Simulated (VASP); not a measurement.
# HfC31 (a cell with a defect) in VASP: single point with HSE06

Aim: the single point of HfC31 (a cell with a defect) with HSE06.

Everything below comes from runs of VASP 6.6.1. Logs are shortened: lines on timing, memory, paths and dates and some standing lists are left out, and cuts for length are marked.

## 1. The cell of the first run

The cell holds a defect, 32 atoms: a = 6.178 Å, b = 6.178 Å, c = 6.178 Å, α = 109.47°, β = 109.47°, γ = 109.47°.

## 2. Single point, HSE06

POSCAR

```
HfC31
1.0
   -3.5667400000      3.5667400000      3.5667400000
    3.5667400000     -3.5667400000      3.5667400000
    3.5667400000      3.5667400000     -3.5667400000
Hf C
1 31
Direct
    0.0000000000      0.0000000000      0.0000000000
    0.2601258287      0.2601258287      0.5115456259
    0.5000000000      0.5000000000      0.0000000000
    0.7485802028      0.7485802028      0.4884543741
    0.2601258287      0.5115456259      0.2601258287
    0.4884543741      0.7485802028      0.7485802028
    0.7398741713      0.0000000000      0.2514197972
    0.0000000000      0.2514197972      0.7398741713
    0.5000000000      0.0000000000      0.5000000000
    0.7398741713      0.2514197972      0.0000000000
    0.0000000000      0.5000000000      0.5000000000
    0.2514197972      0.7398741713      0.0000000000
    0.7485802028      0.4884543741      0.7485802028
    0.0000000000      0.7398741713      0.2514197972
    0.2514197972      0.0000000000      0.7398741713
    0.5115456259      0.2601258287      0.2601258287
    0.3099836925      0.3099836925      0.3099836925
    0.5028630598      0.5028630598      0.7590118614
    0.7438511984      0.7438511984      0.2409881386
    0.0000000000      0.0000000000      0.6900163075
    0.5028630598      0.7590118614      0.5028630598
    0.6900163075      0.0000000000      0.0000000000
    0.0000000000      0.2561488016      0.4971369402
    0.2561488016      0.4971369402      0.0000000000
    0.7438511984      0.2409881386      0.7438511984
    0.0000000000      0.4971369402      0.2561488016
    0.2409881386      0.7438511984      0.7438511984
    0.4971369402      0.0000000000      0.2561488016
    0.0000000000      0.6900163075      0.0000000000
    0.2561488016      0.0000000000      0.4971369402
    0.4971369402      0.2561488016      0.0000000000
    0.7590118614      0.5028630598      0.5028630598
```

INCAR.step1

```
  ALGO = Normal
  EDIFF = 1E-5
  ENCUT = 520
  GGA = PE
  ISIF = 2
  ISMEAR = 0
  LASPH = T
  LCHARG = F
  LREAL = Auto
  LUSENCCL = F
  LWAVE = T
  NBANDS = 89
  NELM = 100
  PREC = Accurate
  SIGMA = 0.01
```

INCAR.step2

```
  ALGO = Normal
  EDIFF = 1E-6
  ENCUT = 520
  GGA = PE
  HFSCREEN = 0.2079
  ISIF = 2
  ISMEAR = 0
  ISTART = 1
  LASPH = T
  LCHARG = F
  LHFCALC = T
  LREAL = Auto
  LUSENCCL = F
  LWAVE = F
  NBANDS = 89
  NELM = 100
  PREC = Accurate
  PRECFOCK = Fast
  SIGMA = 0.01
```

KPOINTS

```
k-points
0
Gamma
  3 3 3
```

Potentials or basis: VASP PAW PBE potentials, release 64 (Hf_pv, C).

Command:

```console
$ cat potpaw_PBE.64/Hf_pv/POTCAR potpaw_PBE.64/C/POTCAR > POTCAR
$ cp INCAR.step1 INCAR
$ mpirun -np 1 vasp_std > vasp.out
$ cp INCAR.step2 INCAR
$ mpirun -np 1 vasp_std > vasp.out
```

OUTCAR:

```text
EDIFF = 1E-6
   ENCUT = 520
   GGA = PE
   HFSCREEN = 0.2079
   ISIF = 2
   ISMEAR = 0
   ISTART = 1
   LASPH = T
   LHFCALC = T
   LREAL = Auto
   NELM = 100
   PREC = Accurate
   PRECFOCK = Fast

 ion  position               nearest neighbor table
   1  0.000  0.000  0.000-  17 1.92  20 1.92  22 1.92  29 1.92   5 2.58   2 2.58  16 2.58   4 2.58
                            15 2.58   7 2.58   8 2.58  10 2.58  12 2.58  14 2.58  13 2.58   6 2.58
   2  0.260  0.260  0.512-  17 1.48  18 1.51  23 1.57  30 1.57   1 2.58
   3  0.500  0.500  0.000-  18 1.50  19 1.50  24 1.50  31 1.50
   4  0.749  0.749  0.488-  20 1.48  19 1.51  21 1.57  32 1.57   1 2.58
   5  0.260  0.512  0.260-  17 1.48  21 1.51  24 1.57  26 1.57   1 2.58
   6  0.488  0.749  0.749-  22 1.48  27 1.51  18 1.57  21 1.57   1 2.58
   7  0.740  0.000  0.251-  22 1.48  28 1.51  23 1.57  19 1.57   1 2.58
   8  0.000  0.251  0.740-  20 1.48  23 1.51  24 1.57  25 1.57   1 2.58
   9  0.500  0.000  0.500-  25 1.50  28 1.50  30 1.50  21 1.50
  10  0.740  0.251  0.000-  22 1.48  31 1.51  26 1.57  25 1.57   1 2.58
  11  0.000  0.500  0.500-  23 1.50  26 1.50  27 1.50  32 1.50
  12  0.251  0.740  0.000-  29 1.48  24 1.51  28 1.57  27 1.57   1 2.58
  13  0.749  0.488  0.749-  29 1.48  25 1.51  18 1.57  32 1.57   1 2.58
  14  0.000  0.740  0.251-  29 1.48  26 1.51  19 1.57  30 1.57   1 2.58
  15  0.251  0.000  0.740-  20 1.48  30 1.51  27 1.57  31 1.57   1 2.58
  16  0.512  0.260  0.260-  17 1.48  32 1.51  31 1.57  28 1.57   1 2.58
  17  0.310  0.310  0.310-   5 1.48  16 1.48   2 1.48   1 1.92
  18  0.503  0.503  0.759-   3 1.50   2 1.51   6 1.57  13 1.57   1 2.95
  19  0.744  0.744  0.241-   3 1.50   4 1.51   7 1.57  14 1.57   1 2.95
  20  0.000  0.000  0.690-   4 1.48   8 1.48  15 1.48   1 1.92
  21  0.503  0.759  0.503-   9 1.50   5 1.51   6 1.57   4 1.57   1 2.95
  22  0.690  0.000  0.000-   6 1.48  10 1.48   7 1.48   1 1.92
  23  0.000  0.256  0.497-  11 1.50   8 1.51   2 1.57   7 1.57   1 2.95
  24  0.256  0.497  0.000-   3 1.50  12 1.51   8 1.57   5 1.57   1 2.95
  25  0.744  0.241  0.744-   9 1.50  13 1.51  10 1.57   8 1.57   1 2.95
  26  0.000  0.497  0.256-  11 1.50  14 1.51   5 1.57  10 1.57   1 2.95
  27  0.241  0.744  0.744-  11 1.50   6 1.51  12 1.57  15 1.57   1 2.95
  28  0.497  0.000  0.256-   9 1.50   7 1.51  12 1.57  16 1.57   1 2.95
  29  0.000  0.690  0.000-  12 1.48  13 1.48  14 1.48   1 1.92
  30  0.256  0.000  0.497-   9 1.50  15 1.51  14 1.57   2 1.57   1 2.95
  31  0.497  0.256  0.000-   3 1.50  10 1.51  15 1.57  16 1.57   1 2.95
  32  0.759  0.503  0.503-  11 1.50  16 1.51  13 1.57   4 1.57   1 2.95

  LATTYP: Found a body centered cubic cell.
 ALAT       =     7.1334800000

  Lattice vectors:

 A1 = (  -3.5667400000,   3.5667400000,   3.5667400000)
 A2 = (   3.5667400000,  -3.5667400000,   3.5667400000)
 A3 = (   3.5667400000,   3.5667400000,  -3.5667400000)

Analysis of symmetry for initial positions (statically):
=====================================================================
 Subroutine PRICEL returns:
 Original cell was already a primitive cell.

 Routine SETGRP: Setting up the symmetry group for a
 body centered cubic supercell.

 Subroutine GETGRP returns: Found 24 space group operations
 (whereof 24 operations were pure point group operations)
 out of a pool of 48 trial point group operations.

The static configuration has the point symmetry T_d .

Analysis of symmetry for dynamics (positions and initial velocities):
=====================================================================
 Subroutine PRICEL returns:
 Original cell was already a primitive cell.

 Routine SETGRP: Setting up the symmetry group for a
 body centered cubic supercell.

 Subroutine GETGRP returns: Found 24 space group operations
 (whereof 24 operations were pure point group operations)
 out of a pool of 48 trial point group operations.

The dynamic configuration has the point symmetry T_d .

 Subroutine INISYM returns: Found 24 space group operations
 (whereof 24 operations are pure point group operations),
 and found     1 'primitive' translations

----------------------------------------------------------------------------------------

                                     Primitive cell

  volume of cell :     181.4990

  direct lattice vectors                    reciprocal lattice vectors
[... 85 lines left out ...]

  Cartesian coordinates                     Fractional coordinates (reciprocal lattice)
     0.000000000  0.046728011  0.046728011     0.333333333  0.000000000  0.000000000
     0.046728011  0.000000000  0.046728011     0.000000000  0.333333333  0.000000000
     0.046728011  0.046728011  0.000000000     0.000000000  0.000000000  0.333333333

  Length of vectors
     0.066083387  0.066083387  0.066083387

  Shift w.r.t. Gamma in fractional coordinates (k-lattice)
     0.000000000  0.000000000  0.000000000

 Subroutine IBZKPT returns following result:
 ===========================================

 Found      4 irreducible k-points:

 Following reciprocal coordinates:
            Coordinates               Weight
  0.000000  0.000000  0.000000      1.000000
  0.333333  0.000000  0.000000     12.000000
  0.333333  0.333333  0.000000      8.000000
 -0.333333  0.333333  0.333333      6.000000
   k-points           NKPTS =      4   k-points in BZ     NKDIM =     27   number of bands    NBANDS=     89
   number of dos      NEDOS =    301   number of ions     NIONS =     32
   total plane-waves  NPLWV = 110592
   dimension x,y,z NGX =    48 NGY =   48 NGZ =   48
   dimension x,y,z NGXF=    96 NGYF=   96 NGZF=   96
   ions per type =               1  31
   NGX,Y,Z   is equivalent  to a cutoff of  12.92, 12.92, 12.92 a.u.
   NGXF,Y,Z  is equivalent  to a cutoff of  25.83, 25.83, 25.83 a.u.
 SYSTEM =  unknown system
   PREC   = accura    normal or accurate (medium, high low for compatibility)
   ISTART =      1    job   : 0-new  1-cont  2-samecut
   ICHARG =      0    charge: 1-file 2-atom 10-const
   ISPIN  =      1    spin polarized calculation?
   LNONCOLLINEAR =      F non collinear calculations
   LSORBIT =      F    spin-orbit coupling
   LASPH  =      T    aspherical Exc in radial PAW
   ENCUT  =  520.0 eV  38.22 Ry    6.18 a.u.  11.49 11.49 11.49*2*pi/ulx,y,z
   NELM   =    100;   NELMIN=  2; NELMDL=  0     # of ELM steps
   EDIFF  = 0.1E-05   stopping-criterion for ELM
   LREAL  =      T    real-space projection
   EDIFFG = 0.1E-04   stopping-criterion for IOM
   NSW    =      0    number of steps for IOM
   IBRION =     -1    ionic relax: 0-MD 1-quasi-New 2-CG
   NFREE  =      0    steps in history (QN), initial steepest desc. (CG)
   ISIF   =      2    stress and relaxation
   ISYM   =      3    0-nonsym 1-usesym 2-fastsym
   POTIM  = 0.5000    time-step for ionic-motion
   TEBEG  =    0.0;   TEEND  =   0.0 temperature during run
   PSTRESS=    0.0 pullay stress
   NELECT =     134.0000    total number of electrons
   NUPDOWN=      -1.0000    fix difference up-down
   EMIN   =  10.00;   EMAX   =-10.00  energy-range for DOS
   EFERMI =   0.00;   METHOD = LEGACY
   ISMEAR =     0;   SIGMA  =   0.01  broadening in eV -4-tet -1-fermi 0-gaus
   EFERMI_NEDOS =   21; number of points for ismear=-14 and -15
   IALGO  =     38    algorithm
   IMIX   =      1    mixing-type and parameters
     AMIX     =   0.40;   BMIX     =  1.00
     AMIX_MAG =   1.60;   BMIX_MAG =  1.00
  volume/ion in A,a.u.               =       5.67        38.28
  Fermi-wavevector in a.u.,A,eV,Ry     =   1.479625  2.796086 29.787099  2.189290
  Thomas-Fermi vector in A             =   2.593760
   LORBIT       =      0    0 simple, 1 ext, 2 COOP (PROOUT), +10 PAW based schemes
   GGA     = PE    functional components
   LHFCALC =     T    Hartree Fock is set to
   PRECFOCK=fast      Normal, Fast or Accurate (Low or Medium for compatibility)
   ENCUT4O =  -1.0   cutoff for four orbital integrals eV
   NKREDX  =     1    reduce k-point grid by
   NKREDY  =     1    reduce k-point grid by
   NKREDZ  =     1    reduce k-point grid by
   AEXX    =    0.2500 exact exchange contribution
   HFSCREEN=    0.2079 screening length (either q_TF or 0.3 A-1)
   HFSCREENC=   0.2079 screening length for correlation (either q_TF or 0.3 A-1)
   ENCUTFOCK=  -1.0 apply spherical cutoff to Coloumb kernel
   IVDW    =     0    specifies the selected vdW correction
   LEPSILON=     F    determine dielectric tensor
   LRPA    =     F    only Hartree local field effects (RPA)
 non-spin polarized calculation
 Gauss-broadening in eV      SIGMA  =   0.01
  energy-cutoff  :      520.00
  volume of cell :      181.50
 maximum number of plane-waves:      4897
 NGX is ok and might be reduce to    48
  NGX = 28; NGY = 28; NGZ = 28

 number of electron     134.0000016 magnetization

 Free energy of the ion-electron system (eV)
  ---------------------------------------------------
  ext. energy  EPLUGINS =         0.00000000
  ---------------------------------------------------
  free energy    TOTEN  =      -324.22193411 eV

  energy without entropy =     -324.22193411  energy(sigma->0) =     -324.22193411

 E-fermi :  10.0503     XC(G=0): -11.0041

 val. band max:        9.9317296836   @ k =   0.3333   0.0000   0.0000
 cond. band min:      13.5018206592   @ k =   0.0000   0.0000   0.0000
 fundamental gap:      3.5700909756
 Fermi energy:        10.0503154325

 k-point     1 :       0.0000    0.0000    0.0000
  band No.  band energies     occupation
      1     -21.3322      2.00000
      2     -21.3322      2.00000
      3     -21.3321      2.00000
      4     -14.2467      2.00000
      5      -9.7898      2.00000
      6      -9.7898      2.00000
[... 317 lines left out ...]
     78      17.7507      0.00000
     79      18.5180      0.00000
 [bands above 79 left out]

------------------------ aborting loop because EDIFF is reached ----------------------------------------

  FORCE on cell =-STRESS in cart. coord.  units (eV):
  Direction    XX          YY          ZZ          XY          YZ          ZX
  --------------------------------------------------------------------------------------
  -------------------------------------------------------------------------------------
  Total       38.5355817     38.5355817     38.5355817     -0.0000000     -0.0000000      0.0000000
  in kB      340.1716791    340.1716791    340.1716791     -0.0000000     -0.0000000      0.0000000
  external PRESSURE =     340.1716791 kB  Pullay stress =       0.0000000 kB

 VOLUME and BASIS-vectors are now :
 -----------------------------------------------------------------------------
  energy-cutoff  :      520.00
  volume of cell :      181.50
      direct lattice vectors                 reciprocal lattice vectors
    -3.566740000  3.566740000  3.566740000     0.000000000  0.140184034  0.140184034
     3.566740000 -3.566740000  3.566740000     0.140184034  0.000000000  0.140184034
     3.566740000  3.566740000 -3.566740000     0.140184034  0.140184034  0.000000000

 POSITION                                       TOTAL-FORCE (eV/Angst)
 -----------------------------------------------------------------------------------
      0.00000      0.00000      0.00000        -0.000000      0.000000      0.000000
      1.82455      1.82455      0.03105         0.059577      0.059577      0.064580
      0.00000      0.00000      3.56674        -0.000000     -0.000000      0.000000
      1.74219      1.74219      3.59779        -0.059577     -0.059577      0.064580
      1.82455      0.03105      1.82455         0.059577      0.064580      0.059577
      3.59779      1.74219      1.74219         0.064580     -0.059577     -0.059577
[... 24 lines left out ...]
     -0.85954      0.85954      2.68677        -0.007318      0.007318      0.027374
      0.87997      2.70720      2.70720        -0.027374     -0.007318     -0.007318
 -----------------------------------------------------------------------------------
    total drift:                                0.000002      0.000003      0.000002

  FREE ENERGIE OF THE ION-ELECTRON SYSTEM (eV)
  ---------------------------------------------------
  free  energy   TOTEN  =      -324.2219341117 eV

  energy  without entropy=     -324.2219341117  energy(sigma->0) =     -324.22193411
```

It took 41 min on 1 × NVIDIA H100 80GB with 1 thread of AMD EPYC 7R13 (Zen 3), shared host; peak memory 1.3 GiB.

What came out:

| Quantity | Value |
| --- | --- |
| Free energy | -324.2219 eV |
| Pressure | 34.0 GPa |
| Largest force | 0.233 eV/Å |
| Band gap on the k mesh | 3.57 eV |

Forces on the atoms (eV/Å):
```
Hf   0.000  0.000  0.000
C    0.060  0.060  0.065
C    0.000  0.000  0.000
C   -0.060 -0.060  0.065
C    0.060  0.065  0.060
C    0.065 -0.060 -0.060
C    0.060 -0.065 -0.060
C   -0.065 -0.060  0.060
C    0.000  0.000  0.000
C    0.060 -0.060 -0.065
C    0.000  0.000  0.000
C   -0.060  0.060 -0.065
C   -0.060  0.065 -0.060
C   -0.065  0.060 -0.060
C   -0.060 -0.065  0.060
C    0.065  0.060  0.060
C   -0.135 -0.135 -0.135
C   -0.007 -0.007 -0.027
C    0.007  0.007 -0.027
C    0.135  0.135 -0.135
C   -0.007 -0.027 -0.007
C   -0.135  0.135  0.135
C    0.027  0.007 -0.007
C    0.007 -0.007  0.027
C    0.007 -0.027  0.007
C    0.027 -0.007  0.007
C   -0.027  0.007  0.007
C   -0.007  0.027  0.007
C    0.135 -0.135  0.135
C    0.007  0.027 -0.007
C   -0.007  0.007  0.027
C   -0.027 -0.007 -0.007
```

Caveat: the PAW data sets were made with another functional, which shifts forces and pressure a little; spin-orbit coupling is left out, which moves the levels of the heavy elements.
